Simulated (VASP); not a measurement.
A VASP calculation is set up with these files.

POSCAR:
```
ZnSe
1
    0.0000000000     2.8671467973     2.8671467973
    2.8671467973     0.0000000000     2.8671467973
    2.8671467973     2.8671467973     0.0000000000
Zn Se
1 1
Direct
  0.0087194698   0.0087194698  -0.0087194698
  0.2500000000   0.2500000000   0.2500000000
```

**INCAR**
```
! general
SYSTEM  = ZnSe
PREC    = Accurate
ENCUT   = 480
LREAL   = .FALSE.
LASPH   = .TRUE.

! electronic loop
EDIFF   = 1E-7
NELM    = 100
ALGO    = Normal
LMAXMIX = 4

! smearing
ISMEAR  = 0
SIGMA   = 0.05

! functional
GGA     = PE

! ions
ISIF    = 2

! output
LWAVE   = .FALSE.
LCHARG  = .FALSE.
```

### KPOINTS
```
Automatic mesh
0
Gamma
8 8 8
0 0 0
```

POTCAR, in this order: Zn Se (PBE.64 set). Program: vasp_std.

Question: Translate this PBE calculation to Quantum ESPRESSO's pw.x.

Answer: One equivalent input (not run):
```
&CONTROL
  calculation = 'scf'
  pseudo_dir = './pseudo'
  outdir = './out'
  tprnfor = .true.
  tstress = .true.
/
&SYSTEM
  ibrav = 0
  nat = 2
  ntyp = 2
  ecutwfc = 86
  occupations = 'smearing'
  smearing = 'gaussian'
  degauss = 0.003675
  input_dft = 'pbe'
/
&ELECTRONS
  conv_thr = 7.3e-09
  electron_maxstep = 100
/
ATOMIC_SPECIES
  Zn 65.380 Zn.upf
  Se 78.971 Se.upf
CELL_PARAMETERS angstrom
     0.0000000    2.8671468    2.8671468
     2.8671468    0.0000000    2.8671468
     2.8671468    2.8671468    0.0000000
ATOMIC_POSITIONS crystal
  Zn   0.0087195  0.0087195 -0.0087195
  Se   0.2500000  0.2500000  0.2500000
K_POINTS automatic
  8 8 8 0 0 0
```
The two are equivalent in intent, not identical: the potentials are each code's own (VASP's PAW set, PseudoDojo norm-conserving files in pw.x), so ENCUT and ecutwfc are chosen apart and not converted; conv_thr bounds pw.x's estimated SCF error, while EDIFF bounds the energy change between steps.

The compound is ZnSe in the zinc blende structure. This cell was strained or had an atom moved on purpose.
